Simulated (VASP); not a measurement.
# A VASP study of MgCu3H6Cl2O6 (LDA): structure first, properties next

Aim: relax MgCu3H6Cl2O6, then compute properties on the relaxed cell. The steps: full relaxation (LDA), second relaxation, density, ELF and potential (LDA), bands along the symmetry lines (LDA), total and projected DOS (LDA) and optical spectrum (LDA). The start is a cell from a database of measured crystal structures.

Calculated with VASP 6.6.1; LDA, no spin polarisation; plane waves and PAW (Mg, Cu, H, Cl, O).

Most raw output is cut from this account.

## Step 1: The structure

Before any relaxation, the start is as follows. It takes space group P-3m1 (No. 164, trigonal). The conventional cell has a = 6.273 Å, b = 6.273 Å, c = 5.747 Å, α = 90.00°, β = 90.00°, γ = 120.00°. Nearest to Mg lie 6 O at 2.11 Å. Nearest to Cu lie 4 O at 1.98 Å and 4 H at 2.32 Å and 2 Cl at 2.76 Å. Nearest to H lie 1 O at 0.79 Å. Nearest to Cl lie 3 H at 2.48 Å and 3 Cu at 2.76 Å. Nearest to O lie 1 H at 0.79 Å and 2 Cu at 1.98 Å and 1 Mg at 2.11 Å. Farther neighbours and most contacts between anions are not listed.

## Step 2: Full relaxation (LDA)

The start need not lie at this functional's minimum. ISIF = 3 frees volume, shape and positions, and EDIFFG sets the threshold on forces and stress at which the search stops. LDA, the lowest rung, knows the local density alone.

Contents of INCAR:

```
SYSTEM = MgCu3H6Cl2O6
PREC = Accurate
ENCUT = 520
EDIFF = 1E-06
NELM = 100
ISMEAR = 0
SIGMA = 0.05
LREAL = .FALSE.
ALGO = Normal
GGA = CA
NBANDS = 63
LASPH = .TRUE.
LORBIT = 11
LWAVE = .FALSE.
LCHARG = .FALSE.
KPAR = 8
IBRION = 2
NSW = 60
ISIF = 3
EDIFFG = -0.01
```

Contents of POSCAR:

```
MgCu3H6Cl2O6
1.0
    6.2733000000      0.0000000000      0.0000000000
   -3.1366500000      5.4328371656      0.0000000000
    0.0000000000      0.0000000000      5.7472000000
Mg Cu H Cl O
1 3 6 2 6
Direct
    0.0000000000      0.0000000000      0.0000000000
    0.5000000000      0.0000000000      0.0000000000
    0.0000000000      0.5000000000      0.0000000000
    0.5000000000      0.5000000000      0.0000000000
    0.2030000000      0.7970000000      0.2830000000
    0.2030000000      0.4060000000      0.2830000000
    0.5940000000      0.7970000000      0.2830000000
    0.7970000000      0.2030000000      0.7170000000
    0.4060000000      0.2030000000      0.7170000000
    0.7970000000      0.5940000000      0.7170000000
    0.6666666667      0.3333333333      0.3635500000
    0.3333333333      0.6666666667      0.6364500000
    0.6481000000      0.8240500000      0.1557900000
    0.1759500000      0.8240500000      0.1557900000
    0.1759500000      0.3519000000      0.1557900000
    0.8240500000      0.6481000000      0.8442100000
    0.8240500000      0.1759500000      0.8442100000
    0.3519000000      0.1759500000      0.8442100000
```

Contents of KPOINTS:

```
Automatic mesh
0
Gamma
4 4 4
0 0 0
```

Potentials, in the order of the species: Mg, Cu, H, Cl and O (LDA family, release 64).

Run with:

```console
> mpirun -np 8 vasp_std
```

Run time: 17 min. Hardware: 8 MPI ranks of Intel Xeon Platinum 8259CL at 2.50GHz (Skylake/Cascade Lake), shared host; peak memory 3.5 GiB.

This run has no spin polarisation, although Cu can carry a moment. Its electron count is odd, so without a moment it is a metal by construction. The k-mesh is coarse for a metal. Oxides and halides of Cu are often magnetic insulators, and a metal at this level, without U or exact exchange, may be an artefact. The run keeps the 12 symmetry operations of its start, so it cannot find a distortion of lower symmetry.

The steps of the relaxation (22 of 51):

```csv
step,energy less that of the first step (eV),largest force (eV/Å),pressure (GPa),volume (Å³)
1,0.0000,19.9161,20.51,195.88
3,31.3573,13.0176,24.78,230.83
6,-0.0884,6.8710,-6.87,203.42
8,-8.4672,3.5739,-4.31,197.76
11,-9.2536,0.5763,-0.43,196.16
13,-9.4044,0.4643,-0.86,195.42
15,-9.6097,0.8171,0.14,189.70
18,-9.7122,0.5005,0.33,185.93
20,-9.7586,0.1384,0.82,181.44
22,-9.7640,0.1007,0.07,182.56
25,-9.7681,0.0562,-0.38,183.52
27,-9.7697,0.0513,-0.42,183.53
30,-9.7735,0.1459,-0.32,183.20
32,-9.7753,0.0781,-0.04,182.90
34,-9.7761,0.0914,-0.02,182.75
37,-9.7811,0.0638,0.08,181.89
39,-9.7820,0.0634,-0.02,181.85
41,-9.7833,0.0333,-0.28,181.67
44,-9.7844,0.0497,-0.01,180.79
46,-9.7845,0.0115,0.12,180.68
49,-9.7846,0.0268,-0.13,180.86
51,-9.7847,0.0098,-0.06,180.78
```

```csv
"conventional cell, symmetrised",before,after,change
a (Å),6.273,6.117,-2.5 %
b (Å),6.273,6.117,-2.5 %
c (Å),5.747,5.579,-2.9 %
volume (Å³/atom),10.88,10.04,-7.7 %
```

The atoms that moved most (Å, as changes of fractional coordinates times the final cell):

```csv
atom,dx,dy,dz,length
H7,-0.021,-0.012,0.263,0.264
H9,0.021,0.012,-0.263,0.264
H10,0.000,-0.024,-0.263,0.264
H6,0.000,0.024,0.263,0.264
H8,-0.021,0.012,-0.263,0.264
H5,0.021,-0.012,0.263,0.264
Cl11,0.000,0.000,0.119,0.119
Cl12,0.000,0.000,-0.119,0.119
```

Final coordinates:

```xyz
18
Lattice="6.1167 0.0000 0.0000 -3.0583 5.2972 0.0000 0.0000 0.0000 5.5793" Properties=species:S:1:pos:R:3 pbc="T T T"
Mg    0.0000    0.0000    0.0000
Cu    3.0583    0.0000    0.0000
Cu   -1.5292    2.6486    0.0000
Cu    1.5292    2.6486    0.0000
H    -1.1746    4.2096    1.8422
H     0.0000    2.1751    1.8422
H     1.1746    4.2096    1.8422
H     4.2330    1.0876    3.7371
H     1.8837    1.0876    3.7371
H     3.0583    3.1221    3.7371
Cl    3.0583    1.7657    2.1475
Cl    0.0000    3.5315    3.4318
O     1.4380    4.3617    0.8878
O    -1.4380    4.3617    0.8878
O     0.0000    1.8710    0.8878
O     3.0583    3.4262    4.6916
O     4.4964    0.9355    4.6916
O     1.6203    0.9355    4.6916
```

Numbers from this step:

| Quantity | Value |
| --- | --- |
| electrons | 91 |
| bands | 63 |
| irreducible k-points | 13 |
| symmetry operations | 12 |
| free energy (TOTEN) | -94.9521 eV |
| energy at zero smearing | -94.9426 eV |
| Fermi energy | 2.829 eV |
| pressure | -0.05788 GPa |
| metallic | yes |
| SCF cycles over all ionic steps | 416 |

It ends with a largest force of 0.010 eV/Å and a pressure of -0.06 GPa. The volume lies -7.7 % from that of the database's start, which holds the thermal and zero-point expansion of its experiment. LDA is known to overbind.

## Step 3: Second relaxation

A relaxation keeps the plane waves of the cell it began with, so it is repeated from the new cell, on a basis made for it.

INCAR is that of step 2.

Contents of POSCAR:

```
MgCu3H6Cl2O6
1.0
    6.1166964556      0.0000000000      0.0000000000
   -3.0583482278      5.2972145178      0.0000000000
    0.0000000000      0.0000000000      5.5793162088
Mg Cu H Cl O
1 3 6 2 6
Direct
    0.0000000000      0.0000000000      0.0000000000
    0.5000000000      0.0000000000      0.0000000000
    0.0000000000      0.5000000000      0.0000000000
    0.5000000000      0.5000000000      0.0000000000
    0.2053101536      0.7946898464      0.3301806924
    0.2053101536      0.4106203072      0.3301806924
    0.5893796928      0.7946898464      0.3301806924
    0.7946898464      0.2053101536      0.6698193076
    0.4106203072      0.2053101536      0.6698193076
    0.7946898464      0.5893796928      0.6698193076
    0.6666666667      0.3333333333      0.3849065697
    0.3333333333      0.6666666667      0.6150934303
    0.6467990842      0.8233995421      0.1591153493
    0.1766004579      0.8233995421      0.1591153493
    0.1766004579      0.3532009158      0.1591153493
    0.8233995421      0.6467990842      0.8408846507
    0.8233995421      0.1766004579      0.8408846507
    0.3532009158      0.1766004579      0.8408846507
```

KPOINTS is that of step 2.

Run with:

```console
> mpirun -np 8 vasp_std
```

It took 31 s on 8 MPI ranks; peak memory 2.7 GiB; 4 min of CPU time.

Little changed from the start: no atom moved by 0.005 Å and no cell edge by 0.1 %.

Numbers from this step:

- free energy (TOTEN): -94.9313 eV
- energy at zero smearing: -94.9218 eV
- Fermi energy: 2.830 eV
- pressure: -0.06135 GPa
- SCF cycles over all ionic steps: 15

It ends with a largest force of 0.009 eV/Å and a pressure of -0.06 GPa. The volume moved by under 0.01 %: the run met its threshold at the first step.

## Step 4: Density, ELF and potential (LDA)

A single point on the relaxed cell gives a clean self-consistent state, with density, ELF and potential written out.

Edit INCAR of step 3 so:

```diff
@@ -14,7 +14,5 @@
 LWAVE = .FALSE.
-LCHARG = .FALSE.
-KPAR = 8
-IBRION = 2
-NSW = 60
-ISIF = 3
-EDIFFG = -0.01
+LCHARG = .TRUE.
+ISIF = 2
+LELF = .TRUE.
+LVHAR = .TRUE.
```

POSCAR is that of step 3.

KPOINTS is that of step 3.

Run with:

```console
> mpirun -np 8 vasp_std
```

Wall time 28 s (8 MPI ranks); peak memory 1.4 GiB.

Numbers from this step:

| Property | Result |
| --- | --- |
| SCF cycles | 15 |
| bands | 64 |
| pressure | -0.05757 GPa |

Valence electrons inside each PAW sphere by angular momentum. Sphere charges, by row:

```csv
atom,s (e),p (e),d (e),tot (e)
Mg1,0.142,0.17,0.071,0.382
Cu2,0.383,0.428,9.153,9.964
Cu3,0.383,0.428,9.153,9.964
Cu4,0.383,0.428,9.153,9.964
H5,0.564,0.116,0,0.68
H6,0.564,0.116,0,0.68
H7,0.564,0.116,0,0.68
H8,0.564,0.116,0,0.68
H9,0.564,0.116,0,0.68
H10,0.564,0.116,0,0.68
Cl11,1.595,3.517,0,5.113
Cl12,1.595,3.517,0,5.113
O13,1.548,3.547,0,5.095
O14,1.548,3.547,0,5.095
O15,1.548,3.547,0,5.095
O16,1.548,3.547,0,5.095
O17,1.548,3.547,0,5.095
O18,1.548,3.547,0,5.095
```

Valence density in the ac plane at fractional y = 0.177, with atoms of H and O within 0.2 Å of it. It is the smooth field of the valence electrons, not physical close to the nuclei.

Ten steps, logarithmic in the rise over the least value, from '0' (0.0 e/Å³) to '9' (6.4 e/Å³), each cell a mean:
```
21134676433356764
21136998533469985
21136998532379985
10125787421368864
10013566321256642
00001244322234421
00000122233322100
00000012344432100
00000012455532100
01100012455532000
22210012344431001
33321001233321001
34431111222211112
33321112233221112
22222333334333332
```
Columns run along a (6.1 Å), rows up along c (5.6 Å). Atoms in or near the plane, at fractional coordinates: H at (0.79, 0.67), H at (0.41, 0.67), O at (0.82, 0.84), O at (0.35, 0.84).

Electrostatic potential energy in the ac plane at fractional y = 0.177, with atoms of H and O within 0.2 Å of it. With pseudopotentials it is smooth inside the atoms' cores, unlike the true potential.

Values in eV, 8 rows by 16 columns, each cell a mean:
```
 -1  -3  -2   0 -11 -30 -28  -8  -1  -2  -1  -2 -22 -32 -19  -1
  3   3   3   2 -17 -43 -42 -14   1   3   2  -5 -35 -45 -30   0
  4   5   5   4   2  -7 -19 -10   1   3   2  -4 -18 -13   0   4
  5   5   5   4   4   2  -1   0   2   2   2   1  -1   1   3   4
  4   4   4   5   5   5   4   2  -3  -9  -7   1   4   5   5   5
  4   4   4   4   5   5   5   3   0  -4  -2   2   4   5   5   5
  2   0   1   3   4   4   4   4   2   2   2   3   4   4   4   3
 -2  -4  -3   0   2   2   2   2  -1  -5  -2   1   2   2   2   1
```
Columns run along a (6.1 Å; values clipped at the 3rd and 97th percentile), rows up along c (5.6 Å). Atoms in or near the plane, at fractional coordinates: H at (0.79, 0.67), H at (0.41, 0.67), O at (0.82, 0.84), O at (0.35, 0.84).

ELF in the ac plane at fractional y = 0.177, with atoms of H and O within 0.2 Å of it. It is the smooth field of the valence electrons, not physical close to the nuclei.

Values, 8 rows by 16 columns, each cell a mean:
```
0.24 0.04 0.15 0.53 0.77 0.73 0.74 0.66 0.28 0.14 0.18 0.54 0.76 0.71 0.79 0.66
0.39 0.06 0.23 0.67 0.80 0.65 0.68 0.74 0.36 0.09 0.21 0.65 0.74 0.61 0.78 0.76
0.10 0.02 0.06 0.24 0.48 0.78 0.91 0.67 0.20 0.07 0.11 0.49 0.88 0.86 0.59 0.32
0.01 0.01 0.01 0.02 0.08 0.21 0.29 0.32 0.46 0.57 0.51 0.36 0.29 0.26 0.12 0.03
0.03 0.06 0.04 0.02 0.02 0.10 0.40 0.71 0.83 0.86 0.84 0.77 0.53 0.19 0.03 0.01
0.30 0.43 0.36 0.17 0.04 0.04 0.22 0.54 0.72 0.78 0.75 0.62 0.34 0.09 0.02 0.09
0.65 0.80 0.72 0.39 0.09 0.02 0.04 0.10 0.17 0.20 0.19 0.13 0.06 0.03 0.04 0.23
0.28 0.47 0.36 0.15 0.14 0.23 0.23 0.15 0.13 0.16 0.14 0.13 0.21 0.25 0.18 0.11
```
Columns run along a (6.1 Å), rows up along c (5.6 Å). Atoms in or near the plane, at fractional coordinates: H at (0.79, 0.67), H at (0.41, 0.67), O at (0.82, 0.84), O at (0.35, 0.84).

In this run the pressure is -0.06 GPa, small enough to go on.

## Step 5: Bands along the symmetry lines (LDA)

The mesh alone shows little of the dispersion and can miss band extrema, so KPOINTS_OPT adds a path through the symmetry points after the self-consistent cycle.

Contents of INCAR:

```
SYSTEM = MgCu3H6Cl2O6
PREC = Accurate
ENCUT = 520
EDIFF = 1E-06
NELM = 100
ISMEAR = 0
SIGMA = 0.05
LREAL = .FALSE.
ALGO = Normal
GGA = CA
NBANDS = 85
LASPH = .TRUE.
LORBIT = 11
LWAVE = .FALSE.
LCHARG = .FALSE.
KPAR = 8
```

POSCAR is that of step 4.

KPOINTS is that of step 4.

Contents of KPOINTS_OPT:

```
Line mode
12
Line-mode
Reciprocal
  0.00000000   0.00000000   0.00000000 GAMMA
  0.50000000   0.00000000   0.00000000 M

  0.50000000   0.00000000   0.00000000 M
  0.33333333   0.33333333   0.00000000 K

  0.33333333   0.33333333   0.00000000 K
  0.00000000   0.00000000   0.00000000 GAMMA

  0.00000000   0.00000000   0.00000000 GAMMA
  0.00000000   0.00000000   0.50000000 A

  0.00000000   0.00000000   0.50000000 A
  0.50000000   0.00000000   0.50000000 L

  0.50000000   0.00000000   0.50000000 L
  0.33333333   0.33333333   0.50000000 H

  0.33333333   0.33333333   0.50000000 H
  0.00000000   0.00000000   0.50000000 A

  0.50000000   0.00000000   0.50000000 L
  0.50000000   0.00000000   0.00000000 M

  0.33333333   0.33333333   0.00000000 K
  0.33333333   0.33333333   0.50000000 H
```

Run with:

```console
> mpirun -np 8 vasp_std
```

Wall time 3.2 min (8 MPI ranks); peak memory 3.9 GiB; 25 min of CPU time.

Numbers from this step:

* SCF cycles: 16
* bands: 85
* pressure: -0.04620 GPa

The electronic bands at the labelled points (eV, zero at the Fermi level; # counts the bands kept):

```csv
point,#35,#36,#37,#38,#39,#40,#41,#42
Γ,-1.25,-1.07,0.11,0.11,0.46,2.64,5.48,5.84
0.45 of the way,-1.24,-1.07,-0.07,0.06,0.32,3.23,5.50,5.71
M,-1.25,-1.06,-0.34,-0.03,0.13,4.54,4.74,5.91
0.45 of the way,-1.22,-1.07,-0.32,-0.06,0.08,4.61,4.86,5.72
K,-1.13,-1.13,-0.30,-0.03,-0.03,4.76,5.23,5.23
0.45 of the way,-1.22,-1.08,-0.16,0.00,0.22,3.67,5.45,5.62
Γ,-1.25,-1.07,0.11,0.11,0.46,2.64,5.48,5.84
0.45 of the way,-1.21,-1.00,0.07,0.07,0.45,3.16,5.32,5.78
A,-1.12,-1.06,0.02,0.02,0.44,4.16,5.18,5.79
0.45 of the way,-1.15,-1.05,-0.11,0.00,0.30,4.56,5.20,5.42
L,-1.20,-1.06,-0.26,0.03,0.07,4.87,5.30,6.00
0.55 of the way,-1.20,-1.09,-0.25,0.00,0.03,4.93,5.45,5.92
H,-1.16,-1.16,-0.23,-0.02,-0.02,5.00,5.66,5.80
0.45 of the way,-1.18,-1.05,-0.18,-0.02,0.21,4.78,5.27,5.48
A,-1.12,-1.06,0.02,0.02,0.44,4.16,5.18,5.79
jump to L,-1.20,-1.06,-0.26,0.03,0.07,4.87,5.30,6.00
0.45 of the way,-1.27,-1.05,-0.29,-0.01,0.10,4.65,5.22,5.87
M,-1.25,-1.06,-0.34,-0.03,0.13,4.54,4.74,5.91
jump to K,-1.13,-1.13,-0.30,-0.03,-0.03,4.76,5.23,5.23
0.45 of the way,-1.15,-1.15,-0.27,-0.03,-0.03,4.76,5.54,5.54
H,-1.16,-1.16,-0.23,-0.02,-0.02,5.00,5.66,5.80
```

Of the projections kept (Mg, Cu, H, Cl, O), the largest for each band there; the rest of the weight can lie on other orbitals:

| point | #35 | #36 | #37 | #38 | #39 | #40 | #41 | #42 |
| --- | --- | --- | --- | --- | --- | --- | --- | --- |
| Γ | Cu 0.77 | Cu 0.68 | Cu 0.62 | Cu 0.62 | Cu 0.57 | Cu 0.37 | Cu 0.46 | O 0.44 |
| M | Cu 0.70 | Cu 0.64 | Cu 0.72 | Cu 0.64 | Cu 0.60 | O 0.44 | O 0.45 | O 0.53 |
| K | Cu 0.67 | Cu 0.67 | Cu 0.69 | Cu 0.63 | Cu 0.63 | O 0.50 | O 0.45 | O 0.45 |
| Γ | Cu 0.77 | Cu 0.68 | Cu 0.62 | Cu 0.62 | Cu 0.57 | Cu 0.37 | Cu 0.46 | O 0.44 |
| A | Cu 0.67 | Cu 0.73 | Cu 0.64 | Cu 0.64 | Cu 0.58 | O 0.54 | Cu 0.40 | Cu 0.53 |
| L | Cu 0.67 | Cu 0.66 | Cu 0.67 | Cu 0.62 | Cu 0.63 | O 0.51 | Cu 0.39 | O 0.37 |

There is no gap at this level.

Of the bands kept, 3 cross the Fermi level on this path.

## Step 6: Total and projected DOS (LDA)

Here the states are counted by energy and projected on the atoms. The mesh is finer than in the run before.

Edit INCAR of step 5 so:

```diff
@@ -5,3 +5,3 @@
 NELM = 100
-ISMEAR = 0
+ISMEAR = -5
 SIGMA = 0.05
@@ -16 +16,2 @@
 KPAR = 8
+NEDOS = 2001
```

POSCAR is that of step 5.

Contents of KPOINTS:

```
Automatic mesh
0
Gamma
6 6 6
0 0 0
```

Run with:

```console
> mpirun -np 8 vasp_std
```

Wall time 93 s (8 MPI ranks); peak memory 4.3 GiB; 12 min of CPU time.

With tetrahedra the forces and stress of a metal are not exact derivatives of the energy.

This step gave:

```yaml
irreducible_k_points: 34
free_energy_toten: -94.9126 eV
fermi_energy: 2.827 eV
pressure: -0.05895 GPa
dos_at_the_fermi_level: 29.62 states/eV/cell
```

(Part 1 of 2 ends here.)

[Lines on the potential files, build, host, timing and source positions are cut from VASP's logs without a mark.]

[Logs are printed without paths, hosts, clocks, repeated set-up lines and the standing remarks that a program may print on its own settings, such as how far it seeks lower states.]

[Hosts, paths, dates, database ids (printed as entryN), source tags and the programs' standing remarks are cut or masked in the printed files.]

[A measured line is paired with the nearest computed mode of its activity, which favours agreement.]

[In band tables of VASP the shares of atoms and orbitals are scaled to a sum of 1 inside the atoms' spheres.]
